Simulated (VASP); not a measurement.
This VASP 6.6.1 run on CdAg needs a look.

The input INCAR:

```
SYSTEM = CdAg
PREC = Accurate ; ENCUT = 520
EDIFF = 1E-7 ; ISMEAR = -5
SIGMA = 0.05 ; LREAL = .False.
LASPH = .True. ; NELM = 90
ALGO = Normal ; ISIF = 2
LWAVE = .False. ; LCHARG = .False.
LDIPOL = .True. ; IDIPOL = 3
DIPOL = 0.5 0.5 0.294 ; GGA = PE
EFIELD = -0.3 ; LVHAR = .True.
LVACPOTAV = .True.
```

Contents of KPOINTS:

```
Automatic mesh
0
Gamma
  2 1 1
  0 0 0
```

File POSCAR:

```
CdAg
1.0
    4.7568800000      0.0000000000      0.0000000000
   -2.3784400000      4.1195800000      0.0000000000
    0.0000000000      0.0000000000     23.8000000000
Cd Ag
1 1
Direct
    0.3333300000      0.6666700000      0.2941200000
    0.0000000000      0.0000000000      0.2941200000
```

Potentials or basis: VASP PAW PBE potentials, release 64 (Cd, Ag).

Run with:

```console
$ cat potpaw_PBE.64/Cd/POTCAR potpaw_PBE.64/Ag/POTCAR > POTCAR
$ mpirun -np 1 vasp_std > vasp.out
```

OUTCAR:

```text
SYSTEM = CdAg
   PREC = Accurate
   ENCUT = 520
   EDIFF = 1E-7
   ISMEAR = -5
   LREAL = .False.
   LASPH = .True.
   NELM = 90
   ISIF = 2
   GGA = PE
[... 117 lines left out ...]
|     EEEEEEE  RRRRRR   RRRRRR   OOOOOOO  RRRRRR      ###     ###     ###     |
|     E        R     R  R     R  O     O  R     R     ###     ###     ###     |
|     E        R     R  R     R  O     O  R     R     ###     ###     ###     |
|     EEEEE    RRRRRR   RRRRRR   O     O  RRRRRR       #       #       #      |
|     E        R   R    R   R    O     O  R   R                               |
|     E        R    R   R    R   O     O  R    R      ###     ###     ###     |
|     EEEEEEE  R     R  R     R  OOOOOOO  R     R     ###     ###     ###     |
|                                                                             |
|     IBZKPT: tetrahedron method fails for NKPT<4. NKPT = 2                   |
|                                                                             |
|       ---->  I REFUSE TO CONTINUE WITH THIS SICK JOB ... BYE!!! <----       |
|                                                                             |
 -----------------------------------------------------------------------------
```

On the terminal:

```text
POSCAR found type information on POSCAR CdAg
 POSCAR found :  2 types and       2 ions
[... 36 lines left out ...]

1
```

What happened, and what is wrong with the input?

The input was rejected before any iteration. The input holds a flaw that was put in on purpose: tetrahedra on too few k points (ISMEAR = -5; k = 2 × 1 × 1).
